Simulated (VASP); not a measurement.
Computed with PBE GGA, VASP's PBE PAW potentials (set 64) (plane waves; VASP 6.6.1).

A VASP calculation is set up with these files.

### KPOINTS
```
kpoints
0
Gamma
  8 8 1
```

INCAR:
```
SYSTEM=Rh(210) slab
PREC=Normal; ENCUT=400; LREAL=Auto
LASPH=T
EDIFF=1E-5; NELM=100; NELMIN=4
ALGO=Normal; LMAXMIX=4
ISMEAR=1; SIGMA=0.1
GGA=PE
IBRION=2; NSW=120; ISIF=2
EDIFFG=-0.03
LWAVE=T; LCHARG=F
DIPOL=0.5 0.5 0.5
LDIPOL=T; IDIPOL=3
```

File POSCAR:
```
Rh(210) slab
1
    4.6904837605     0.0000000000     0.0000000000
    3.1269888377     3.4960802843     0.0000000000
   -0.0000000000    -0.0000000000    30.5319886853
Rh
18
Direct
  0.4494031672   0.4494031672   0.2648321458
  0.7512064293   0.7512064293   0.2900731227
  0.0505880832   0.0505880832   0.3157549682
  0.3495687506   0.3495687506   0.3447202172
  0.6484147162   0.6484147162   0.3734642482
  0.9496817657   0.9496817657   0.4017274486
  0.2503806341   0.2503806341   0.4298021024
  0.5506145333   0.5506145333   0.4577927683
  0.8508844345   0.8508844345   0.4856991287
  0.1491155655   0.1491155655   0.5143008713
  0.4493854667   0.4493854667   0.5422072317
  0.7496193659   0.7496193659   0.5701978976
  0.0503182343   0.0503182343   0.5982725514
  0.3515852838   0.3515852838   0.6265357518
  0.6504312494   0.6504312494   0.6552797828
  0.9494119168   0.9494119168   0.6842450318
  0.2487935707   0.2487935707   0.7099268773
  0.5505968328   0.5505968328   0.7351678542
```

POTCAR, in this order: Rh_pv (PBE.64 set). Program: vasp_std.

The resulting files:

### OSZICAR
```
...
DAV:   3    -0.125466585768E+03   -0.24200E-01   -0.39231E-02  7832   0.143E+00    0.174E+00
DAV:   4    -0.125440628490E+03    0.25957E-01   -0.28534E-02  7832   0.112E+00    0.242E-01
DAV:   5    -0.125440469465E+03    0.15902E-03   -0.18559E-03  7344   0.272E-01    0.167E-01
DAV:   6    -0.125440491173E+03   -0.21707E-04   -0.75811E-04  7060   0.191E-01    0.152E-01
DAV:   7    -0.125440428014E+03    0.63158E-04   -0.52982E-04  7074   0.204E-01    0.126E-01
DAV:   8    -0.125440360441E+03    0.67573E-04   -0.17997E-04  6598   0.111E-01    0.756E-02
DAV:   9    -0.125440311561E+03    0.48881E-04   -0.90533E-05  6226   0.916E-02    0.266E-02
DAV:  10    -0.125440312448E+03   -0.88700E-06   -0.17739E-05  4086   0.319E-02
   3 F= -.12544031E+03 E0= -.12544087E+03  d E =-.147141E-01
       N       E                     dE             d eps       ncg     rms          rms(c)
DAV:   1    -0.125421723040E+03    0.18589E-01   -0.21966E+00  8012   0.954E+00    0.357E-01
DAV:   2    -0.125468088081E+03   -0.46365E-01   -0.25435E-01  7052   0.211E+00    0.172E+00
DAV:   3    -0.125447731143E+03    0.20357E-01   -0.42107E-02  7326   0.153E+00    0.670E-01
DAV:   4    -0.125445202781E+03    0.25284E-02   -0.94011E-03  7268   0.802E-01    0.433E-01
DAV:   5    -0.125443916304E+03    0.12865E-02   -0.17404E-03  7290   0.369E-01    0.227E-01
DAV:   6    -0.125443869074E+03    0.47230E-04   -0.75694E-04  7144   0.222E-01    0.194E-01
DAV:   7    -0.125443653189E+03    0.21589E-03   -0.67912E-04  7204   0.192E-01    0.953E-02
DAV:   8    -0.125443626007E+03    0.27182E-04   -0.18542E-04  7076   0.103E-01    0.675E-02
DAV:   9    -0.125443585343E+03    0.40664E-04   -0.78277E-05  6264   0.761E-02    0.223E-02
DAV:  10    -0.125443585212E+03    0.13117E-06   -0.10561E-05  3846   0.178E-02
   4 F= -.12544359E+03 E0= -.12544416E+03  d E =-.327276E-02
       N       E                     dE             d eps       ncg     rms          rms(c)
DAV:   1    -0.125417646418E+03    0.25939E-01   -0.27231E+00  8002   0.106E+01    0.399E-01
DAV:   2    -0.125473175456E+03   -0.55529E-01   -0.31427E-01  7066   0.233E+00    0.186E+00
DAV:   3    -0.125450341652E+03    0.22834E-01   -0.50180E-02  7326   0.168E+00    0.775E-01
DAV:   4    -0.125446804082E+03    0.35376E-02   -0.12229E-02  7274   0.917E-01    0.486E-01
DAV:   5    -0.125445226557E+03    0.15775E-02   -0.21387E-03  7300   0.409E-01    0.261E-01
DAV:   6    -0.125445163626E+03    0.62931E-04   -0.96834E-04  7166   0.252E-01    0.224E-01
DAV:   7    -0.125444867431E+03    0.29620E-03   -0.88061E-04  7236   0.220E-01    0.106E-01
DAV:   8    -0.125444832595E+03    0.34836E-04   -0.23317E-04  7086   0.114E-01    0.721E-02
DAV:   9    -0.125444785314E+03    0.47281E-04   -0.91843E-05  6924   0.826E-02    0.244E-02
DAV:  10    -0.125444785878E+03   -0.56336E-06   -0.12979E-05  3832   0.216E-02
   5 F= -.12544479E+03 E0= -.12544539E+03  d E =-.447343E-02
       N       E                     dE             d eps       ncg     rms          rms(c)
DAV:   1    -0.125436627500E+03    0.81578E-02   -0.92236E-01  8448   0.667E+00    0.217E-01
DAV:   2    -0.125447439681E+03   -0.10812E-01   -0.98447E-02  6898   0.128E+00    0.451E-01
DAV:   3    -0.125451544363E+03   -0.41047E-02   -0.11796E-02  7682   0.769E-01    0.779E-01
DAV:   4    -0.125446288255E+03    0.52561E-02   -0.53994E-03  7714   0.549E-01    0.197E-01
DAV:   5    -0.125446007160E+03    0.28110E-03   -0.53735E-04  7466   0.221E-01    0.879E-02
DAV:   6    -0.125446058923E+03   -0.51763E-04   -0.23602E-04  7058   0.104E-01    0.102E-01
DAV:   7    -0.125446034171E+03    0.24752E-04   -0.12180E-04  6998   0.884E-02    0.865E-02
DAV:   8    -0.125445985107E+03    0.49064E-04   -0.52370E-05  5042   0.567E-02    0.363E-02
DAV:   9    -0.125445974326E+03    0.10780E-04   -0.15670E-05  4002   0.348E-02    0.878E-03
DAV:  10    -0.125445975337E+03   -0.10110E-05   -0.39505E-06  3718   0.108E-02
   6 F= -.12544598E+03 E0= -.12544658E+03  d E =-.118946E-02
       N       E                     dE             d eps       ncg     rms          rms(c)
DAV:   1    -0.125379631518E+03    0.66343E-01   -0.66408E+00  8470   0.179E+01    0.592E-01
DAV:   2    -0.125461697859E+03   -0.82066E-01   -0.71291E-01  6924   0.348E+00    0.139E+00
DAV:   3    -0.125484957305E+03   -0.23259E-01   -0.92069E-02  7694   0.223E+00    0.206E+00
DAV:   4    -0.125448621492E+03    0.36336E-01   -0.38612E-02  7812   0.134E+00    0.425E-01
DAV:   5    -0.125447563685E+03    0.10578E-02   -0.34759E-03  7356   0.540E-01    0.266E-01
DAV:   6    -0.125447817588E+03   -0.25390E-03   -0.18149E-03  7196   0.314E-01    0.286E-01
DAV:   7    -0.125447545690E+03    0.27190E-03   -0.92058E-04  7076   0.250E-01    0.231E-01
DAV:   8    -0.125447254000E+03    0.29169E-03   -0.37558E-04  7140   0.149E-01    0.121E-01
DAV:   9    -0.125447127502E+03    0.12650E-03   -0.14819E-04  7322   0.104E-01    0.309E-02
DAV:  10    -0.125447130495E+03   -0.29922E-05   -0.28293E-05  4718   0.330E-02
   7 F= -.12544713E+03 E0= -.12544775E+03  d E =-.234462E-02
       N       E                     dE             d eps       ncg     rms          rms(c)
DAV:   1    -0.125432766922E+03    0.14361E-01   -0.14829E+00  8398   0.846E+00    0.282E-01
DAV:   2    -0.125452385250E+03   -0.19618E-01   -0.16094E-01  6970   0.167E+00    0.762E-01
DAV:   3    -0.125455345189E+03   -0.29599E-02   -0.21984E-02  7624   0.106E+00    0.901E-01
DAV:   4    -0.125448297753E+03    0.70474E-02   -0.71153E-03  7610   0.639E-01    0.224E-01
DAV:   5    -0.125447929992E+03    0.36776E-03   -0.81199E-04  7370   0.234E-01    0.107E-01
DAV:   6    -0.125448030092E+03   -0.10010E-03   -0.39532E-04  7220   0.161E-01    0.135E-01
DAV:   7    -0.125447974895E+03    0.55197E-04   -0.21204E-04  7202   0.119E-01    0.113E-01
DAV:   8    -0.125447909711E+03    0.65184E-04   -0.89679E-05  6106   0.747E-02    0.639E-02
DAV:   9    -0.125447873425E+03    0.36286E-04   -0.45448E-05  5294   0.561E-02    0.113E-02
DAV:  10    -0.125447875249E+03   -0.18239E-05   -0.86803E-06  3814   0.180E-02
   8 F= -.12544788E+03 E0= -.12544846E+03  d E =-.744754E-03
       N       E                     dE             d eps       ncg     rms          rms(c)
DAV:   1    -0.125444725644E+03    0.31478E-02   -0.31605E-01  8400   0.391E+00    0.130E-01
DAV:   2    -0.125448751568E+03   -0.40259E-02   -0.34194E-02  6942   0.764E-01    0.325E-01
DAV:   3    -0.125449663046E+03   -0.91148E-03   -0.45599E-03  7630   0.475E-01    0.431E-01
DAV:   4    -0.125448052400E+03    0.16106E-02   -0.16248E-03  7570   0.313E-01    0.115E-01
DAV:   5    -0.125447952758E+03    0.99643E-04   -0.18160E-04  7364   0.115E-01    0.465E-02
DAV:   6    -0.125447977826E+03   -0.25068E-04   -0.83005E-05  6526   0.737E-02    0.623E-02
DAV:   7    -0.125447967049E+03    0.10777E-04   -0.44926E-05  5300   0.553E-02    0.523E-02
DAV:   8    -0.125447947991E+03    0.19058E-04   -0.20788E-05  3870   0.343E-02    0.170E-02
DAV:   9    -0.125447945896E+03    0.20952E-05   -0.60263E-06  3624   0.194E-02
   9 F= -.12544795E+03 E0= -.12544852E+03  d E =-.815401E-03
       N       E                     dE             d eps       ncg     rms          rms(c)
DAV:   1    -0.125443642482E+03    0.43055E-02   -0.46451E-01  8144   0.445E+00    0.157E-01
DAV:   2    -0.125451425466E+03   -0.77830E-02   -0.52022E-02  7016   0.922E-01    0.626E-01
DAV:   3    -0.125449240579E+03    0.21849E-02   -0.69886E-03  7422   0.595E-01    0.316E-01
DAV:   4    -0.125448611742E+03    0.62884E-03   -0.18380E-03  7362   0.356E-01    0.192E-01
DAV:   5    -0.125448356773E+03    0.25497E-03   -0.30720E-04  7304   0.152E-01    0.966E-02
DAV:   6    -0.125448352882E+03    0.38904E-05   -0.16075E-04  7098   0.103E-01    0.849E-02
DAV:   7    -0.125448319581E+03    0.33301E-04   -0.12840E-04  6228   0.851E-02    0.488E-02
DAV:   8    -0.125448311985E+03    0.75963E-05   -0.36033E-05  5468   0.474E-02
  10 F= -.12544831E+03 E0= -.12544887E+03  d E =-.366089E-03
```

OUTCAR:
```
------------------------ aborting loop because EDIFF is reached ----------------------------------------
  FORCE on cell =-STRESS in cart. coord.  units (eV):
  Direction    XX          YY          ZZ          XY          YZ          ZX
  --------------------------------------------------------------------------------------
  Total       -7.3449851     -6.6675552     -2.1764853     -0.3786944     -0.0320752     -0.0717209
  in kB      -23.5043027    -21.3364948     -6.9648569     -1.2118403     -0.1026423     -0.2295102
  external PRESSURE =     -17.2685515 kB  Pullay stress =       0.0000000 kB
  volume of cell :      500.67
      direct lattice vectors                 reciprocal lattice vectors
     4.690483761  0.000000000  0.000000000     0.213197625 -0.190689727  0.000000000
     3.126988838  3.496080284  0.000000000     0.000000000  0.286034621  0.000000000
     0.000000000  0.000000000 30.531988685     0.000000000  0.000000000  0.032752534
 POSITION                                       TOTAL-FORCE (eV/Angst)
 -----------------------------------------------------------------------------------
      3.51111      1.57021      8.12175         0.004917      0.002199      0.009226
      5.87172      2.62591      8.89724        -0.001527     -0.000683     -0.000923
      0.41149      0.18402      9.65531        -0.006343     -0.002837      0.011583
      2.72239      1.21749     10.56842        -0.005781     -0.002585     -0.005991
      5.06030      2.26303     11.42502         0.008997      0.004024     -0.005281
      7.42244      3.31941     12.26106         0.002449      0.001095     -0.000124
      1.95227      0.87308     13.13267         0.007399      0.003309     -0.002785
      4.30361      1.92463     13.97925         0.005622      0.002514     -0.003241
      6.65243      2.97506     14.82197         0.002583      0.001155     -0.004327
      1.16504      0.52102     15.71002        -0.002583     -0.001155      0.004327
      3.51386      1.57145     16.55274        -0.005622     -0.002514      0.003241
      5.86520      2.62300     17.39932        -0.007399     -0.003309      0.002785
      0.39504      0.17667     18.27093        -0.002449     -0.001095      0.000124
      2.75718      1.23305     19.10697        -0.008997     -0.004024      0.005281
      5.09508      2.27859     19.96357         0.005781      0.002585      0.005991
      7.40598      3.31206     20.87668         0.006343      0.002837     -0.011583
      1.94575      0.87017     21.63475         0.001527      0.000683      0.000923
      4.30637      1.92587     22.41024        -0.004917     -0.002199     -0.009226
 -----------------------------------------------------------------------------------
    total drift:                                0.000000     -0.000000      0.000000
  FREE ENERGIE OF THE ION-ELECTRON SYSTEM (eV)
  ---------------------------------------------------
  free  energy   TOTEN  =      -125.4483119846 eV

  energy  without entropy=     -125.4499725582  energy(sigma->0) =     -125.44886551

 reached required accuracy - stopping structural energy minimisation
```
(Selected blocks of OUTCAR.)

File CONTCAR:
```
Rh(210) slab
   1.00000000000000
     4.6904837605000003    0.0000000000000000    0.0000000000000000
     3.1269888376999999    3.4960802843000001    0.0000000000000000
     0.0000000000000000    0.0000000000000000   30.5319886853000000
  Rh
    18
Direct
     0.4491356713711985    0.4491356713711985    0.2660079117034233
     0.7511018631851503    0.7511018631851503    0.2914072372428744
     0.0526373840420546    0.0526373840420546    0.3162358857380139
     0.3482447296837056    0.3482447296837056    0.3461424395521628
     0.6473058378704222    0.6473058378704222    0.3741983676357553
     0.9494673834914735    0.9494673834914735    0.4015808329596478
     0.2497320213088037    0.2497320213088037    0.4301282448269185
     0.5505119340832498    0.5505119340832498    0.4578559092598099
     0.8509698180085975    0.8509698180085975    0.4854571566685639
     0.1490301819914025    0.1490301819914025    0.5145428433314361
     0.4494880659167502    0.4494880659167502    0.5421440907401902
     0.7502679786911962    0.7502679786911962    0.5698717551730743
     0.0505326165085262    0.0505326165085262    0.5984191670403523
     0.3526941621295778    0.3526941621295778    0.6258016323642448
     0.6517552703162945    0.6517552703162945    0.6538575604478372
     0.9473626159579452    0.9473626159579452    0.6837641142619859
     0.2488981368148496    0.2488981368148496    0.7085927627571255
     0.5508643286288012    0.5508643286288012    0.7339920882965766
```

### OUTCAR
```
 val. band max:        3.5306450106   @ k =  -0.3750   0.2500   0.0000

 cond. band min:       3.5354620415   @ k =   0.0000   0.0000   0.0000


 Fermi energy:         3.5345873740

 k-point     1 :       0.0000    0.0000    0.0000
  band No.  band energies     occupation
      1     -43.4322      2.00000
      2     -43.3885      2.00000
      3     -43.3356      2.00000
      4     -43.3158      2.00000
      5     -43.3148      2.00000
      6     -43.2812      2.00000
      7     -43.2744      2.00000
      8     -43.2689      2.00000
      9     -43.2664      2.00000
     10     -43.2612      2.00000
     11     -43.2574      2.00000
     12     -43.2355      2.00000
     13     -43.2305      2.00000
     14     -43.2177      2.00000
     15     -43.2003      2.00000
     16     -43.1824      2.00000
     17     -43.1733      2.00000
     18     -43.1694      2.00000
     19     -43.1209      2.00000
     20     -43.0999      2.00000
     21     -43.0691      2.00000
     22     -43.0665      2.00000
     23     -43.0556      2.00000
     24     -43.0512      2.00000
     25     -43.0444      2.00000
     26     -43.0421      2.00000
     27     -43.0381      2.00000
     28     -43.0217      2.00000
     29     -43.0009      2.00000
     30     -42.9961      2.00000
     31     -42.9847      2.00000
     32     -42.9840      2.00000
     33     -42.9421      2.00000
     34     -42.9358      2.00000
     35     -42.9312      2.00000
     36     -42.8838      2.00000
     37     -42.8835      2.00000
     38     -42.8734      2.00000
     39     -42.8466      2.00000
     40     -42.8381      2.00000
     41     -42.8284      2.00000
     42     -42.8125      2.00000
     43     -42.7751      2.00000
     44     -42.7739      2.00000
     45     -42.7455      2.00000
     46     -42.7448      2.00000
     47     -42.6269      2.00000
     48     -42.6261      2.00000
     49     -42.3536      2.00000
     50     -42.3536      2.00000
     51     -42.3261      2.00000
...
```

The cell is a thin slab with vacuum, built from Rh (fcc): (210) face.
